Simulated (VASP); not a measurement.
# Ti3Cd (Pm-3m) in VASP: notebook

Ti3Cd is run at these levels: PBEsol; tasks: single point.

All numbers are computed with VASP 6.6.1; they aren't measurements. Logs are shortened: lines on timing, memory, paths and dates and some standing lists are left out, and cuts for length are marked.

## Step 1: The cell of the first run

The structure is cubic, space group Pm-3m (No. 221). Conventional cell: a = 4.094 Å, b = 4.094 Å, c = 4.094 Å, α = 90.00°, β = 90.00°, γ = 90.00°. Within 3.8 Å of Cd (site symmetry m-3m) lie 12 Ti at 2.89 Å. Ti (site symmetry 4/mmm) has 4 Cd at 2.89 Å and 8 Ti at 2.89 Å within 3.8 Å.

## Step 2: Single point, PBEsol

INCAR reads:

```
SYSTEM = Ti3Cd
PREC = Accurate
ENCUT = 500
EDIFF = 1E-6
ISMEAR = -1
SIGMA = 0.05
LREAL = .FALSE.
LASPH = .TRUE.
NELM = 120
ALGO = Normal
ISIF = 2
LWAVE = .FALSE.
LCHARG = .TRUE.
GGA = PS
LELF = .TRUE.
LVHAR = .TRUE.
NBANDS = 32
GGA_COMPAT = .FALSE.
```

KPOINTS reads:

```
regular mesh
0
G
  4 4 4
  0 0 0
```

POSCAR reads:

```
Ti3Cd
1.0
    4.0937285851      0.0000000000      0.0000000000
    0.0000000000      4.0937285851      0.0000000000
    0.0000000000      0.0000000000      4.0937285851
Cd Ti
1 3
Direct
    0.0000000000      0.0000000000      0.0000000000
    0.0000000000      0.5000000000      0.5000000000
    0.5000000000      0.0000000000      0.5000000000
    0.5000000000      0.5000000000      0.0000000000
```

Potentials or basis: VASP PAW PBE potentials, release 64 (Cd, Ti_sv).

Command:

```console
> cat potpaw_PBE.64/Cd/POTCAR potpaw_PBE.64/Ti_sv/POTCAR > POTCAR
> mpirun -np 1 vasp_std > vasp.out
```

OUTCAR:

```text
SYSTEM = Ti3Cd
   PREC = Accurate
   ENCUT = 500
   EDIFF = 1E-6
   ISMEAR = -1
   LREAL = .FALSE.
   LASPH = .TRUE.
   NELM = 120
   ISIF = 2
   GGA = PS

 ion  position               nearest neighbor table
   1  0.000  0.000  0.000-   2 2.89   3 2.89   4 2.89   2 2.89   3 2.89   2 2.89   4 2.89   2 2.89
                             3 2.89   4 2.89   3 2.89   4 2.89
   2  0.000  0.500  0.500-   1 2.89   3 2.89   4 2.89   1 2.89   4 2.89   1 2.89   3 2.89   1 2.89
                             3 2.89   4 2.89   4 2.89   3 2.89
   3  0.500  0.000  0.500-   1 2.89   2 2.89   4 2.89   1 2.89   4 2.89   2 2.89   4 2.89   4 2.89
                             1 2.89   2 2.89   1 2.89   2 2.89
   4  0.500  0.500  0.000-   1 2.89   2 2.89   3 2.89   2 2.89   3 2.89   1 2.89   3 2.89   3 2.89
                             1 2.89   2 2.89   2 2.89   1 2.89

  LATTYP: Found a simple cubic cell.
 ALAT       =     4.0937285851

  Lattice vectors:

 A1 = (   4.0937285851,   0.0000000000,   0.0000000000)
 A2 = (   0.0000000000,   4.0937285851,   0.0000000000)
 A3 = (   0.0000000000,   0.0000000000,   4.0937285851)

Analysis of symmetry for initial positions (statically):
=====================================================================
 Subroutine PRICEL returns:
 Original cell was already a primitive cell.

 Routine SETGRP: Setting up the symmetry group for a
 simple cubic supercell.

 Subroutine GETGRP returns: Found 48 space group operations
 (whereof 48 operations were pure point group operations)
 out of a pool of 48 trial point group operations.

The static configuration has the point symmetry O_h .

Analysis of symmetry for dynamics (positions and initial velocities):
=====================================================================
 Subroutine PRICEL returns:
 Original cell was already a primitive cell.

 Routine SETGRP: Setting up the symmetry group for a
 simple cubic supercell.

 Subroutine GETGRP returns: Found 48 space group operations
 (whereof 48 operations were pure point group operations)
 out of a pool of 48 trial point group operations.

The dynamic configuration has the point symmetry O_h .

 Subroutine INISYM returns: Found 48 space group operations
 (whereof 48 operations are pure point group operations),
 and found     1 'primitive' translations

----------------------------------------------------------------------------------------

                                     Primitive cell

  volume of cell :      68.6052

  direct lattice vectors                    reciprocal lattice vectors
     4.093728585  0.000000000  0.000000000     0.244276087  0.000000000  0.000000000
     0.000000000  4.093728585  0.000000000     0.000000000  0.244276087  0.000000000
     0.000000000  0.000000000  4.093728585     0.000000000  0.000000000  0.244276087

  length of vectors
     4.093728585  4.093728585  4.093728585     0.244276087  0.244276087  0.244276087

  position of ions in fractional coordinates (direct lattice)
     0.000000000  0.000000000  0.000000000
     0.000000000  0.500000000  0.500000000
     0.500000000  0.000000000  0.500000000
     0.500000000  0.500000000  0.000000000

  ion indices of the primitive-cell ions
   primitive index   ion index
                 1           1
                 2           2
                 3           3
                 4           4

----------------------------------------------------------------------------------------

 KPOINTS: regular mesh

Automatic generation of k-mesh.
 Grid dimensions read from file:
 generate k-points for:    4    4    4

 Generating k-lattice:

  Cartesian coordinates                     Fractional coordinates (reciprocal lattice)
     0.061069022  0.000000000  0.000000000     0.250000000  0.000000000  0.000000000
     0.000000000  0.061069022  0.000000000     0.000000000  0.250000000  0.000000000
     0.000000000  0.000000000  0.061069022     0.000000000  0.000000000  0.250000000

  Length of vectors
     0.061069022  0.061069022  0.061069022

  Shift w.r.t. Gamma in fractional coordinates (k-lattice)
     0.000000000  0.000000000  0.000000000

 Subroutine IBZKPT returns following result:
 ===========================================

 Found     10 irreducible k-points:

 Following reciprocal coordinates:
            Coordinates               Weight
  0.000000  0.000000  0.000000      1.000000
  0.250000  0.000000  0.000000      6.000000
  0.500000  0.000000  0.000000      3.000000
  0.250000  0.250000  0.000000     12.000000
  0.500000  0.250000  0.000000     12.000000
  0.500000  0.500000  0.000000      3.000000
  0.250000  0.250000  0.250000      8.000000
  0.500000  0.250000  0.250000     12.000000
  0.500000  0.500000  0.250000      6.000000
  0.500000  0.500000  0.500000      1.000000
   k-points           NKPTS =     10   k-points in BZ     NKDIM =     10   number of bands    NBANDS=     32
   number of dos      NEDOS =    301   number of ions     NIONS =      4
   total plane-waves  NPLWV =  27000
   dimension x,y,z NGX =    30 NGY =   30 NGZ =   30
   dimension x,y,z NGXF=    60 NGYF=   60 NGZF=   60
   ions per type =               1   3
   NGX,Y,Z   is equivalent  to a cutoff of  12.18, 12.18, 12.18 a.u.
   NGXF,Y,Z  is equivalent  to a cutoff of  24.37, 24.37, 24.37 a.u.
 SYSTEM =  Ti3Cd
   PREC   = accura    normal or accurate (medium, high low for compatibility)
   ISTART =      0    job   : 0-new  1-cont  2-samecut
   ICHARG =      2    charge: 1-file 2-atom 10-const
   ISPIN  =      1    spin polarized calculation?
   LNONCOLLINEAR =      F non collinear calculations
   LSORBIT =      F    spin-orbit coupling
   LASPH  =      T    aspherical Exc in radial PAW
   ENCUT  =  500.0 eV  36.75 Ry    6.06 a.u.   7.46  7.46  7.46*2*pi/ulx,y,z
   NELM   =    120;   NELMIN=  2; NELMDL= -5     # of ELM steps
   EDIFF  = 0.1E-05   stopping-criterion for ELM
   LREAL  =      F    real-space projection
   EDIFFG = 0.1E-04   stopping-criterion for IOM
   NSW    =      0    number of steps for IOM
   IBRION =     -1    ionic relax: 0-MD 1-quasi-New 2-CG
   NFREE  =      0    steps in history (QN), initial steepest desc. (CG)
   ISIF   =      2    stress and relaxation
   ISYM   =      2    0-nonsym 1-usesym 2-fastsym
   POTIM  = 0.5000    time-step for ionic-motion
   TEBEG  =    0.0;   TEEND  =   0.0 temperature during run
   PSTRESS=    0.0 pullay stress
   NELECT =      48.0000    total number of electrons
   NUPDOWN=      -1.0000    fix difference up-down
   EMIN   =  10.00;   EMAX   =-10.00  energy-range for DOS
   EFERMI =   0.00;   METHOD = LEGACY
   ISMEAR =    -1;   SIGMA  =   0.05  broadening in eV -4-tet -1-fermi 0-gaus
   EFERMI_NEDOS =   21; number of points for ismear=-14 and -15
   IALGO  =     38    algorithm
   IMIX   =      4    mixing-type and parameters
     AMIX     =   0.40;   BMIX     =  1.00
     AMIX_MAG =   1.60;   BMIX_MAG =  1.00
  volume/ion in A,a.u.               =      17.15       115.74
  Fermi-wavevector in a.u.,A,eV,Ry     =   1.453348  2.746429 28.738492  2.112220
  Thomas-Fermi vector in A             =   2.570625
   LORBIT       =      0    0 simple, 1 ext, 2 COOP (PROOUT), +10 PAW based schemes
   GGA     = PS    functional components
   LHFCALC =     F    Hartree Fock is set to
   AEXX    =    0.0000 exact exchange contribution
   IVDW    =     0    specifies the selected vdW correction
   LEPSILON=     F    determine dielectric tensor
   LRPA    =     F    only Hartree local field effects (RPA)
 non-spin polarized calculation
  energy-cutoff  :      500.00
  volume of cell :       68.61
 maximum number of plane-waves:      1763
 NGX is ok and might be reduce to    30
   NGX = 15   NGY = 15   NGZ = 15

 number of electron      48.0000022 magnetization

 Free energy of the ion-electron system (eV)
  ---------------------------------------------------
  ext. energy  EPLUGINS =         0.00000000
  ---------------------------------------------------
  free energy    TOTEN  =       -26.16274949 eV

  energy without entropy =      -26.11220178  energy(sigma->0) =      -26.13747564

 E-fermi :   7.1007     XC(G=0): -11.8938

 val. band max:        7.0694800049   @ k =   0.2500   0.2500   0.2500
 cond. band min:       7.1256757440   @ k =   0.5000   0.2500   0.0000
 fundamental gap:      0.0561957391
 Fermi energy:         7.1006781320

 k-point     1 :       0.0000    0.0000    0.0000
  band No.  band energies     occupation
      1     -49.3539      2.00000
      2     -49.2235      2.00000
      3     -49.2235      2.00000
      4     -25.8795      2.00000
      5     -25.8795      2.00000
      6     -25.8795      2.00000
[... 24 lines left out ...]
     31      10.1138      0.00000
     32      10.1138      0.00000

 k-point     2 :       0.2500    0.0000    0.0000
  band No.  band energies     occupation
      1     -49.3372      2.00000
      2     -49.2401      2.00000
      3     -49.2233      2.00000
      4     -25.8425      2.00000
      5     -25.8425      2.00000
      6     -25.8262      2.00000
[... 24 lines left out ...]
     31       9.5866      0.00000
     32       9.9591      0.00000

 k-point     3 :       0.5000    0.0000    0.0000
  band No.  band energies     occupation
      1     -49.3102      2.00000
      2     -49.2669      2.00000
      3     -49.2231      2.00000
      4     -25.7896      2.00000
      5     -25.7896      2.00000
      6     -25.7423      2.00000
[... 24 lines left out ...]
     31       9.0346      0.00000
     32       9.1676      0.00000

 k-point     4 :       0.2500    0.2500    0.0000
  band No.  band energies     occupation
      1     -49.3224      2.00000
      2     -49.2450      2.00000
      3     -49.2327      2.00000
      4     -25.8673      2.00000
      5     -25.8047      2.00000
      6     -25.7560      2.00000
[... 164 lines left out ...]
     31       9.4839      0.00000
     32       9.5305      0.00000

 k-point     9 :       0.5000    0.5000    0.2500
  band No.  band energies     occupation
      1     -49.2662      2.00000
      2     -49.2662      2.00000
      3     -49.2662      2.00000
      4     -25.9018      2.00000
      5     -25.8657      2.00000
      6     -25.8384      2.00000
[... 24 lines left out ...]
     31       9.4286      0.00000
     32       9.4843      0.00000

 k-point    10 :       0.5000    0.5000    0.5000
  band No.  band energies     occupation
      1     -49.2659      2.00000
      2     -49.2659      2.00000
      3     -49.2659      2.00000
      4     -25.9430      2.00000
      5     -25.8997      2.00000
      6     -25.8997      2.00000
[... 24 lines left out ...]
     31       9.1328      0.00000
     32       9.5285      0.00000

------------------------ aborting loop because EDIFF is reached ----------------------------------------

  FORCE on cell =-STRESS in cart. coord.  units (eV):
  Direction    XX          YY          ZZ          XY          YZ          ZX
  --------------------------------------------------------------------------------------
  -------------------------------------------------------------------------------------
  Total        0.0440196      0.0440196      0.0440196     -0.0000000     -0.0000000      0.0000000
  in kB        1.0280153      1.0280153      1.0280153     -0.0000000     -0.0000000      0.0000000
  external PRESSURE =       1.0280153 kB  Pullay stress =       0.0000000 kB

 VOLUME and BASIS-vectors are now :
 -----------------------------------------------------------------------------
  energy-cutoff  :      500.00
  volume of cell :       68.61
      direct lattice vectors                 reciprocal lattice vectors
     4.093728585  0.000000000  0.000000000     0.244276087  0.000000000  0.000000000
     0.000000000  4.093728585  0.000000000     0.000000000  0.244276087  0.000000000
     0.000000000  0.000000000  4.093728585     0.000000000  0.000000000  0.244276087

 POSITION                                       TOTAL-FORCE (eV/Angst)
 -----------------------------------------------------------------------------------
      0.00000      0.00000      0.00000         0.000000      0.000000      0.000000
      0.00000      2.04686      2.04686         0.000000      0.000000      0.000000
      2.04686      0.00000      2.04686         0.000000      0.000000      0.000000
      2.04686      2.04686      0.00000         0.000000      0.000000      0.000000
 -----------------------------------------------------------------------------------
    total drift:                                0.000000      0.000000     -0.000000

  FREE ENERGIE OF THE ION-ELECTRON SYSTEM (eV)
  ---------------------------------------------------
  free  energy   TOTEN  =       -26.1627494920 eV

  energy  without entropy=      -26.1122017848  energy(sigma->0) =      -26.13747564
```

Wall time 55 s (1 thread of Intel Xeon (Emerald Rapids), shared host); peak memory 0.17 GiB.

Results:

| Item | Value |
| --- | --- |
| Free energy | -26.1627 eV |
| Pressure | 0.1 GPa |
| Band gap on the k mesh | zero (bands 24 and 25 overlap by 0.47 eV) |

Caveat: the k points lie up to 0.38 Å⁻¹ apart; the PAW data sets were made with another functional, which shifts forces and pressure a little.

## Step 3: Single point, PBEsol

This run uses another cell than the first one, of 31.74 Å³/atom.

INCAR reads:

```
PREC = Accurate ; ENCUT = 500
EDIFF = 1E-6 ; ISMEAR = -1
SIGMA = 0.05 ; LREAL = F
LASPH = T ; NELM = 120
ALGO = Normal ; ISIF = 2
LWAVE = F ; LCHARG = F
GGA = PS ; NBANDS = 32
GGA_COMPAT = F
```

KPOINTS reads:

```
Automatic mesh
0
Gamma
  4 4 4
```

POSCAR reads:

```
Ti3Cd
1.0
    5.0262374554      0.0000000000      0.0000000000
    0.0000000000      5.0262374554      0.0000000000
    0.0000000000      0.0000000000      5.0262374554
Cd Ti
1 3
Direct
    0.0000000000      0.0000000000      0.0000000000
    0.5000000000      0.0000000000      0.0000000000
    0.0000000000      0.0000000000      0.5000000000
    0.0000000000      0.5000000000      0.0000000000
```

Potentials or basis: VASP PAW PBE potentials, release 64 (Cd, Ti_sv).

Command:

```console
> cat potpaw_PBE.64/Cd/POTCAR potpaw_PBE.64/Ti_sv/POTCAR > POTCAR
> mpirun -np 1 vasp_std > vasp.out
```

OUTCAR:

```text
PREC = Accurate
   ENCUT = 500
   EDIFF = 1E-6
   ISMEAR = -1
   LREAL = F
   LASPH = T
   NELM = 120
   ISIF = 2
   GGA = PS

 ion  position               nearest neighbor table
   1  0.000  0.000  0.000-   2 2.51   3 2.51   4 2.51   3 2.51   4 2.51   2 2.51
   2  0.500  0.000  0.000-   1 2.51   1 2.51
   3  0.000  0.000  0.500-   1 2.51   1 2.51
   4  0.000  0.500  0.000-   1 2.51   1 2.51

  LATTYP: Found a simple cubic cell.
 ALAT       =     5.0262374554
[... 528 lines left out ...]

  FORCE on cell =-STRESS in cart. coord.  units (eV):
  Direction    XX          YY          ZZ          XY          YZ          ZX
  --------------------------------------------------------------------------------------
  -------------------------------------------------------------------------------------
  Total        0.1544317      0.1544317      0.1544317     -0.0000000     -0.0000000      0.0000000
  in kB        1.9485787      1.9485787      1.9485787     -0.0000000     -0.0000000      0.0000000
  external PRESSURE =       1.9485787 kB  Pullay stress =       0.0000000 kB

 VOLUME and BASIS-vectors are now :
 -----------------------------------------------------------------------------
  energy-cutoff  :      500.00
  volume of cell :      126.98
      direct lattice vectors                 reciprocal lattice vectors
     5.026237455  0.000000000  0.000000000     0.198955980  0.000000000  0.000000000
     0.000000000  5.026237455  0.000000000     0.000000000  0.198955980  0.000000000
     0.000000000  0.000000000  5.026237455     0.000000000  0.000000000  0.198955980

 POSITION                                       TOTAL-FORCE (eV/Angst)
 -----------------------------------------------------------------------------------
      0.00000      0.00000      0.00000         0.000000      0.000000      0.000000
      2.51312      0.00000      0.00000         0.000000      0.000000      0.000000
      0.00000      0.00000      2.51312         0.000000      0.000000      0.000000
      0.00000      2.51312      0.00000         0.000000      0.000000      0.000000
 -----------------------------------------------------------------------------------
    total drift:                               -0.000000     -0.000000     -0.000000

  FREE ENERGIE OF THE ION-ELECTRON SYSTEM (eV)
  ---------------------------------------------------
  free  energy   TOTEN  =       -17.7218802316 eV

  energy  without entropy=      -17.5884577050  energy(sigma->0) =      -17.65516897
```

Run time: 59 s. Hardware: 1 thread of Intel Xeon 8481C, shared host; peak memory 0.25 GiB.

Results:

| Item | Value |
| --- | --- |
| Free energy | -17.7219 eV |
| Pressure | 0.2 GPa |
| Band gap on the k mesh | zero (bands 24 and 25 overlap by 0.23 eV) |

Caveat: the PAW data sets were made with another functional, which shifts forces and pressure a little.

## Step 4: Single point, PBEsol

This run uses another cell than the first one, of 31.74 Å³/atom.

INCAR reads:

```
SYSTEM = Ti3Cd
PREC = Accurate
ENCUT = 500
EDIFF = 1E-6
ISMEAR = -1
SIGMA = 0.05
LREAL = .False.
LASPH = .True.
NELM = 120
ALGO = Normal
ISIF = 2
LWAVE = .False.
LCHARG = .False.
GGA = PS
NBANDS = 32
GGA_COMPAT = .False.
```

KPOINTS reads:

```
Automatic mesh
0
Gamma
  4 4 4
  0 0 0
```

POSCAR is that of step 3.

Command:

```console
> cat potpaw_PBE.64/Cd/POTCAR potpaw_PBE.64/Ti_sv/POTCAR > POTCAR
> mpirun -np 1 vasp_std > vasp.out
```

Wall time 87 s (1 thread of Intel Xeon 8481C, shared host); peak memory 0.25 GiB.

It converged, with:

| Item | Value |
| --- | --- |
| Free energy | -17.7219 eV |
| Pressure | 0.2 GPa |
| Band gap on the k mesh | zero (bands 24 and 25 overlap by 0.23 eV) |

Levels at points of the mesh, in eV from the Fermi level:
| k point | band 22 | band 23 | band 24 | band 25 | band 26 | band 27 |
| --- | --- | --- | --- | --- | --- | --- |
| (0.00, 0.00, 0.00) | -0.24 | -0.24 | -0.24 | 0.43 | 0.43 | 0.43 |
| (0.50, 0.00, 0.00) | -0.74 | -0.26 | -0.10 | 0.04 | 0.04 | 0.06 |
| (0.50, 0.50, 0.00) | -0.34 | -0.14 | -0.14 | 0.09 | 0.31 | 0.31 |
| (0.50, 0.50, 0.50) | -0.68 | 0.12 | 0.12 | 0.12 | 0.39 | 0.39 |

Caveat: the PAW data sets were made with another functional, which shifts forces and pressure a little.

The gap in the log of VASP goes by the Fermi energy; the results here count the filled bands.